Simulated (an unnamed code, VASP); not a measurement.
# Al2Pd (Al-Pd-Al stack, (100) layers) in two plane-wave programs

Wanted: the spread between two codes on one cell, functional and k mesh. Of the first pair: The structure shown is the end of the unnamed-code relaxation below.

Main program and level: unnamed code; plane waves, with VASP 6.6.1 beside it; PBEsol.

### Step 1. Starting point

The cell holds 3 atoms: 2 Al and 1 Pd. Cell: a = 2.886 Å, b = 2.886 Å, c = 31.580 Å, α = 90.0°, β = 90.0°, γ = 90.0°. It derives from Al2Pd. Vacuum lies along c.

### Step 2. The unnamed code: relaxation, PBEsol

The unnamed code runs on its PAW soft_1 files.

This run makes the geometry at which the two programs are then compared.

The input, input.yaml:

```yaml
crystal:
  lattice:
    - [2.7811818465, 0.0, 0.0]
    - [0.0, 2.7811818465, 0.0]
    - [0.0, 0.0, 31.5799999848]
  atoms:
    - { symbol: Al, position: [0.0, 0.0, 0.1789762757] }
    - { symbol: Pd, position: [0.5, 0.5, 0.2357504751] }
    - { symbol: Al, position: [0.0, 0.0, 0.2925246745] }
  periodic: [true, true, false]
kpoints:
  mp_grid: { grid: [9, 9, 1] }
hamiltonian:
  xc: pbesol
  pseudopotentials: { kind: paw, paw: { folder: soft_1 }, xc_functional: pbe }
scf:
  occupations: { method: methfessel_paxton, width: 0.2 }
output:
  forces: true
  stress: true
  eigenvalues: true
relax:
  adjacent_minimum: "off"
  f_tol: 0.001
  max_steps: 60
  cell: { stress_2d_tol: 0.002 }
```

The run is started by

```console
$ dft run input.yaml --threads 4 --pin off --max-ram 12288MiB --backend cpu --events-out ev --progress --plain --runs-dir out
```

Numbers of over 12 decimals in the logs are rounded to 6 here.

What it wrote:

```text
Engine: dft, aarch64-unknown-linux-gnu
Pseudopotentials: kind: paw
Pseudopotential: Al, paw, valence charge 3, recommended cutoff 420 eV (normal), soft_1/Al.paw
Pseudopotential: Pd, paw, valence charge 18, recommended cutoff 420 eV (normal), soft_1/Pd.paw
Functional definition: PBEsol
  exchange = pbesol_x
  correlation = pbesol_c
Crystal: 3 atoms, lattice volume = 244.270 Å³
Basis set: ecut = 420 eV, 4861 PW (Γ), exchange–correlation on 40×40×432 points (8 copies of the dense FFT grid, shifted against one another)
Bands: 16, of which v1, the nominal top of the filled ones, is band 12 counted from 1 (11 counted from 0)
Symmetry: 16 space group operations
Space group: P4/mmm (ITA 123), of the structure as read, at distance tolerance 6.3e-5 Å
k-points: 15 of 81
Non-local potential: Al, projectors of the file, l = 0: 2, l = 1: 2, l = 2: 1
Non-local potential: Pd, projectors of the file, l = 0: 2, l = 1: 2, l = 2: 2, l = 3: 1
PAW form: soft (Blöchl's): semilocal exchange-correlation on the pseudo side does not see the compensation charge
PAW frozen core: Al, regenerated for the run's functional, and the local potential with it (the file was generated under x = pbe(κ = 0.804, μ = 0.219515), c = pbe(β = 0.066725))
PAW frozen core: Pd, regenerated for the run's functional, and the local potential with it (the file was generated under x = pbe(κ = 0.804, μ = 0.219515), c = pbe(β = 0.066725))
PAW one-centre angular grid: Al, 110 points (default); XC on 64 Gauss nodes
PAW one-centre angular grid: Pd, 590 points (default); XC on 64 Gauss nodes
Initial density: superposition of atomic densities (neutral atoms: chi_scale 0, normalization atom)
Initial wavefunctions: pseudopotential atomic-orbital guess
Functional: x = pbesol(κ = 0.804, μ = 0.123457), c = pbesol(β = 0.046)
SCF iter   1: F=—  HF=-7959.320862 eV  |F-HF|=—  |Δ(HF+E_count)|=         —  Δρ=8.11e-2  dr2=2.63e1  ethr=3.10e-3  ⟨swp⟩=12.4  Hψ=2266  notcnv=0
preconditioner: auto → LDOS  [insulator: Δε(μ)=0.343 eV  Ē_g=6.391 eV  σ=0.200 eV  W_gap=0.57  n_scr=18 (ndim 8)  ℏωp=9.5 eV  f_vac=0.726  D(μ)=2.44/eV (n_scr^D=12)  ε∞_Penn≈3.2  β→1.0]
SCF iter   2: F=—  HF=-7960.019050 eV  |F-HF|=—  |Δ(HF+E_count)|=   6.98e-1  S|Δr|=    0.00e0  Δρ=8.46e-2  dr2=1.58e1  ethr=3.10e-3  ⟨swp⟩=5.1  Hψ=957  notcnv=0
SCF iter   3: F=—  HF=-7956.031897 eV  |F-HF|=—  |Δ(HF+E_count)|=    3.99e0  S|Δr|=    0.00e0  Δρ=2.08e-2  dr2=8.82e-1  ethr=3.10e-3  ⟨swp⟩=3.5  Hψ=770  notcnv=0
SCF iter   4: F=—  HF=-7955.863484 eV  |F-HF|=—  |Δ(HF+E_count)|=   1.68e-1  S|Δr|=    0.00e0  Δρ=1.50e-3  dr2=4.14e-3  ethr=3.10e-3  ⟨swp⟩=3.1  Hψ=624  notcnv=0
SCF iter   5: F=—  HF=-7955.867467 eV  |F-HF|=—  |Δ(HF+E_count)|=   3.98e-3  S|Δr|=    0.00e0  Δρ=7.42e-4  dr2=1.55e-3  ethr=1.73e-5  ⟨swp⟩=3.7  Hψ=584  notcnv=0
SCF iter   6: F=—  HF=-7955.867370 eV  |F-HF|=—  |Δ(HF+E_count)|=   9.75e-5  S|Δr|=    0.00e0  Δρ=1.98e-4  dr2=1.50e-4  ethr=6.47e-6  ⟨swp⟩=3.5  Hψ=535  notcnv=0
SCF iter   7: F=—  HF=-7955.867364 eV  |F-HF|=—  |Δ(HF+E_count)|=   5.80e-6  S|Δr|=    0.00e0  Δρ=3.83e-5  dr2=6.71e-6  ethr=6.24e-7  ⟨swp⟩=3.3  Hψ=466  notcnv=0
SCF iter   8: F=—  HF=-7955.867400 eV  |F-HF|=—  |Δ(HF+E_count)|=   3.62e-5  S|Δr|=    0.00e0  Δρ=1.76e-5  dr2=2.13e-6  ethr=2.79e-8  ⟨swp⟩=3.5  Hψ=507  notcnv=0
iter 9 did not close the SCF: its close was put off until two iterations running show no level that it waits for move by more than its bar (scf_convergence_deferred on its scf_iter line)
SCF iter   9: F=-7955.867400 eV  HF=-7955.867400 eV  |F-HF|=2.53e-8  |Δ(HF+E_count)|=   8.08e-9  S|Δr|=    0.00e0  Δρ=2.66e-6  dr2=7.77e-8  ethr=4.17e-10  ⟨swp⟩=12.3  Hψ=1901  notcnv=0
iter 10 did not close the SCF: its close was put off until two iterations running show no level that it waits for move by more than its bar (scf_convergence_deferred on its scf_iter line)
SCF iter  10: F=-7955.867400 eV  HF=-7955.867400 eV  |F-HF|=3.06e-9  |Δ(HF+E_count)|=   1.95e-8  S|Δr|=    0.00e0  Δρ=9.25e-7  dr2=2.99e-9  ethr=3.24e-10  ⟨swp⟩=5.4  Hψ=1107  notcnv=0
SCF iter  11: F=-7955.867400 eV  HF=-7955.867400 eV  |F-HF|=8.49e-10  |Δ(HF+E_count)|=   3.41e-9  S|Δr|=    0.00e0  Δρ=5.79e-7  dr2=8.45e-10  ethr=1.25e-11  ⟨swp⟩=3.7  Hψ=1076  notcnv=0
SCF 1 converged in 11 iterations: F = -7955.867400 eV  dr2 = 8.45e-10
  greatest PAW one-centre occupation: 0.999 electrons in one spin orbital (limit 2), on the Pd atom at site 1 (counted from 0), in its partial waves of l = 0
relax step   1: F+E_penalty+E_count = -7955.86740033 eV  Δ(F+E_penalty+E_count) = +0.000e0 eV  max|allowed force component| = 6.763e-2 eV/Å  Δτ_max = 0.0000 Å  P = +0.643 N/m  Ω = 244.270 Å³  fix = [c, alpha, beta]  reactions: c +0.000 N/m  (11 SCF iters, dr2 threshold 1.00e-7 eV, accepted)
[...]
relax step  10: F+E_penalty+E_count = -7955.91187459 eV  Δ(F+E_penalty+E_count) = +1.022e-6 eV  max|allowed force component| = 3.656e-5 eV/Å  Δτ_max = 0.0002 Å  P = +0.000 N/m  Ω = 263.081 Å³  energy of the carried Pulay correction = -2.233e-6 eV  fix = [c, alpha, beta]  reactions: c +0.000 N/m  (8 SCF iters, dr2 threshold 3.99e-10 eV, accepted)
[...]
relax step  11: F+E_penalty+E_count = -7955.91187602 eV  Δ(F+E_penalty+E_count) = -1.426e-6 eV  max|allowed force component| = 3.569e-5 eV/Å  Δτ_max = 0.0000 Å  P = +0.001 N/m  Ω = 263.081 Å³  fix = [c, alpha, beta]  reactions: c +0.000 N/m  stress off target by 5.11e-4 N/m on what of the cell is left free  SCF on the basis re-selected at this cell (its energy is not comparable with the rows above)  (8 SCF iters)
basis re-selected at this cell: Δ(F+E_penalty+E_count) = -1.426e-6 eV, ΔP = +0.000 N/m vs the last step (what re-selecting the basis moved, of the pressure what is left beyond the Pulay correction that the steps carried, after the strain that the cell walked since its last selection, with what the two solves' SCF thresholds leave and, on support functions, any second-order correction that the steps lacked; it is no m [...]
SCF converged after 8 iterations
Stability not checked: this state was not tested for a lower state beside it, because cold or Methfessel-Paxton smearing, or corrected tetrahedra, fill the levels in a way that the test cannot read (fill_not_monotonic; see scf.lower_state_search)
Free energy (F): -7955.911876 eV
Harris-Foulkes:  -7955.911876 eV  (|F-HF|=7.28e-12)
Internal energy: -7955.914836 eV  (E = F + TS)
E sigma→0 (E₀):  -7955.912616 eV
Entropy (-TS):   0.002960 eV (0.987 meV/atom)
Fermi energy:    -4.333412 eV
--- Per-component energies (eV) ---
  E_band       = -645.399225
  E_kinetic    = 494.172802
  E_local      = -45214.778091  (includes V_loc(G=0)·N_el)
  E_nonlocal   = 391.798800
  E_hartree    = 22175.085155
  E_xc         = -212.036248
  E_vxc        = -232.898558  (∫ρ·V_xc dr)
  E_paw        = -4658.656225  (= ΣΔE_a)
  E_vpaw       = -433.864691  (= ΣTr[D̂ρ^β])
  E_aug_tail   = 0.000210  (compensation charges beyond the density's cutoff)
  E_ewald      = 19068.157959
  E_core_change = 0.340803  (= ΣΔE_core)
  E_smearing   = 0.002960  (= −TS)
  E_closure    = 0.000000  (closes the sum)
  Σ components = -7955.911876   (vs F -7955.911876, Δ=0.00e0)
--- Forces (eV/Å), atoms counted from 1 ---
  atom   1  Al     0.00000000     0.00000000    -0.00003569
  atom   2  Pd     0.00000000     0.00000000     0.00000000
  atom   3  Al    -0.00000000     0.00000000     0.00003569
  max |Σ_I F_I| component: 0.00e0 eV/Å
--- 2D stress c σ (N/m, compression-positive) ---
        0.000511      -0.000000      -0.000000
       -0.000000       0.000511       0.000000
       -0.000000       0.000000       0.000000
  P = ½ c Tr σ = 0.0005 N/m
--- Band table (eV; the first three rows and the last of 15) ---
  k-point 0: bands = [... 8 lower, -7.6089, -7.6089, -6.7440, -6.0357, -4.4034, -0.5481 (-0.5508°), -0.1745, 0.5640]
  k-point 1: bands = [... 8 lower, -7.7758, -7.5790, -6.9109, -5.9234, -4.0934, -0.3485 (-0.3509°), 0.0513, 0.6557]
  k-point 2: bands = [... 8 lower, -8.0134, -7.5021, -7.2998, -5.5905, -3.4206, -1.8896, -0.2205, 0.2447]
  k-point 14: bands = [... 8 lower, -6.3682, -6.1041, -4.9858, -3.5724, -2.1627, -1.8248, -1.7825, -0.5217]
  ° read free of the cell's end (the report's vacuum.weakly_bound_levels)
--- Relaxed structure (9 steps of the walk, 9 accepted, 2 SCFs on fresh bases) ---
  F+E_penalty+E_count = -7955.91187602 eV   max|allowed force component| = 3.569e-5 eV/Å   (the final SCF, on the basis selected at the relaxed cell)
  cell:  # Å, volume = 263.0806 Å³
    - [2.886279, 0, 0]
    - [0, 2.886279, 0]
    - [0, 0, 31.5799999848]
  atoms:
    - { symbol: Al, position: [0, 0, 0.183715] }
    - { symbol: Pd, position: [0.500000, 0.500000, 0.235750] }
    - { symbol: Al, position: [0, 0, 0.287786] }
```

Elapsed: 18 s, on 4 threads of Arm Neoverse V1, shared host; peak memory 0.53 GiB.

### Step 3. VASP: single point, PBEsol, relaxed cell, pair 1

The same cell, functional, mesh and smearing now go to VASP, with its own data sets.

Lines of VASP's logs that name or quote its potential files are left out.

The input, INCAR:

```
SYSTEM = Al2Pd
PREC = Accurate
ENCUT = 520
EDIFF = 1E-7
ISMEAR = 1
SIGMA = 0.2
LREAL = .FALSE.
LASPH = .TRUE.
NELM = 100
ALGO = Fast
ISIF = 2
LWAVE = .FALSE.
LCHARG = .TRUE.
LDIPOL = .TRUE.
IDIPOL = 3
DIPOL = 0.5 0.5 0.236
GGA = PS
LELF = .TRUE.
LVHAR = .TRUE.
LVACPOTAV = .TRUE.
NBANDS = 15
```

The input, POSCAR:

```
Al2Pd
1.0
    2.8862793373      0.0000000000      0.0000000000
    0.0000000000      2.8862793373      0.0000000000
    0.0000000000      0.0000000000     31.5799999848
Al Pd
2 1
Direct
    0.0000000000      0.0000000000      0.1837152081
    0.0000000000      0.0000000000      0.2877857421
    0.5000000000      0.5000000000      0.2357504751
```

The input, KPOINTS:

```
Automatic mesh
0
G
  9 9 1
  0 0 0
```

The projector-augmented-wave data sets are Al and Pd (PBE family, release 64).

The run is started by

```console
$ mpirun -np 1 vasp_std > vasp.out
```

What it wrote:

```text
[banner, memory and clock lines left out]
POSCAR found type information on POSCAR AlPd
 POSCAR found :  2 types and       3 ions
|                                                                             |
|                                                                             |
|     You enforced a specific xc type in the INCAR file but a different       |
|     [... a line on the potential file left out ...]
|     I HOPE YOU KNOW WHAT YOU ARE DOING!                                     |
|                                                                             |

 LDA part: xc-table for (Slater+PW92), standard interpolation
 POSCAR, INCAR and KPOINTS ok, starting setup
 FFT: planning ... GRIDC
 FFT: planning ... GRID_SOFT
 FFT: planning ... GRID
 WAVECAR not read
 entering main loop
N       E                     dE             d eps       ncg     rms          rms(c)
DAV:   1     0.911405790588E+02    0.91141E+02   -0.49130E+03   450   0.743E+02
DAV:   2    -0.970013347662E+01   -0.10084E+03   -0.89963E+02   621   0.144E+02
DAV:   3    -0.149374831890E+02   -0.52373E+01   -0.51182E+01   597   0.390E+01
DAV:   4    -0.150386787463E+02   -0.10120E+00   -0.10114E+00   598   0.625E+00
DAV:   5    -0.150426933075E+02   -0.40146E-02   -0.40141E-02   737   0.101E+00    0.978E+00
RMM:   6    -0.144205265882E+02    0.62217E+00   -0.94917E-01   482   0.683E+00    0.409E+00
RMM:   7    -0.142793085771E+02    0.14122E+00   -0.15003E-01   544   0.170E+00    0.122E+00
RMM:   8    -0.142603273240E+02    0.18981E-01   -0.77715E-02   531   0.185E+00    0.321E-01
RMM:   9    -0.142576535495E+02    0.26738E-02   -0.91195E-03   558   0.612E-01    0.116E-01
RMM:  10    -0.142580180403E+02   -0.36449E-03   -0.12343E-03   590   0.216E-01    0.784E-02
RMM:  11    -0.142585795765E+02   -0.56154E-03   -0.11446E-03   556   0.138E-01    0.531E-02
RMM:  12    -0.142586965623E+02   -0.11699E-03   -0.25541E-04   579   0.748E-02    0.230E-02
RMM:  13    -0.142596159034E+02   -0.91934E-03   -0.43045E-04   583   0.726E-02    0.117E-02
RMM:  14    -0.142597747855E+02   -0.15888E-03   -0.52674E-05   586   0.384E-02    0.650E-03
[...]
RMM:  18    -0.142601645573E+02   -0.68815E-05   -0.75563E-07   485   0.368E-03    0.966E-04
RMM:  19    -0.142601746006E+02   -0.10043E-04   -0.42391E-07   472   0.228E-03    0.460E-04
RMM:  20    -0.142601769253E+02   -0.23247E-05   -0.17805E-07   452   0.147E-03    0.235E-04
RMM:  21    -0.142601801100E+02   -0.31847E-05   -0.12804E-07   462   0.121E-03    0.373E-04
RMM:  22    -0.142601808966E+02   -0.78660E-06   -0.31773E-08   416   0.883E-04    0.221E-04
RMM:  23    -0.142601815390E+02   -0.64246E-06   -0.90615E-09   301   0.525E-04    0.561E-05
RMM:  24    -0.142601816628E+02   -0.12379E-06   -0.39912E-09   267   0.431E-04    0.633E-05
RMM:  25    -0.142601817168E+02   -0.53944E-07   -0.22526E-09   244   0.383E-04
   1 F= -.14260182E+02 E0= -.14261249E+02  d E =0.320187E-02
```

[end of part 1 of 2]

[Lines on the potential files, build, host, timing and source positions are cut from VASP's logs without a mark.]

[Logs are printed without paths, hosts, clocks, repeated set-up lines and the standing remarks that a program may print on its own settings, such as how far it seeks lower states.]

[Hosts, paths, dates, database ids (printed as entryN), source tags and the programs' standing remarks are cut or masked in the printed files.]

[VASP runs that did not converge can be left out without a line of their own.]
